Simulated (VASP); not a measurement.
Given:

```
GdS
1.0
    0.00000     2.78584     2.78584
    2.78584     0.00000     2.78584
    2.78584     2.78584     0.00000
Gd S
1 1
Direct
  0.00000   0.00000   0.00000
  0.50000   0.50000   0.50000
```

Calculation: r2SCAN meta-GGA, VASP's PBE PAW potentials (set 64) (plane waves; VASP). Numerical set-up: 480 eV cut-off, 10×10×10 Γ-centred mesh, first-order Methfessel-Paxton smearing of 0.10 eV, potentials Gd_3 S.

The 4f electrons are frozen in the core of the lanthanide potential, so 4f levels, which can set the real gap, and their magnetism are missing. Energy and stress use the plane-wave basis of the starting cell.

### Question
The ions, cell shape and volume at an external pressure of 20.0 GPa are relaxed. Give the cell that the relaxation ends in.

### Answer

```
GdS
1.0
    0.00000     2.65496     2.65496
    2.65496     0.00000     2.65496
    2.65496     2.65496     0.00000
Gd S
1 1
Direct
  0.00000   0.00000   0.00000
  0.50000   0.50000   0.50000
```
Space group Fm-3m (225), at a tolerance of 0.03 Å.

### Question
How do energy and volume change from the first to the last step?

### Answer
The energy (σ→0) changes by +159.8 meV/atom and the volume by -13.4 %, in 5 ionic steps.

```
step  E(σ→0) (eV)  max force (eV/Å)  pressure (GPa)  volume (Å³)
----  -----------  ----------------  --------------  -----------
1        -43.2210             0.000           -0.01        43.24
2        -39.8943             0.000          103.98        28.45
3        -42.9591             0.000           17.69        37.92
4        -42.9166             0.000           19.41        37.55
5        -42.9015             0.000           20.00        37.43
```

The structure comes from a computed database's GdS entry (Fm-3m); how it stands against other phases isn't given here. This run relaxes it under an external pressure of 20 GPa. Symmetry was kept, so distortions that lower it aren't found. The electron count is odd and the run is not spin-polarised, which forces a metal.
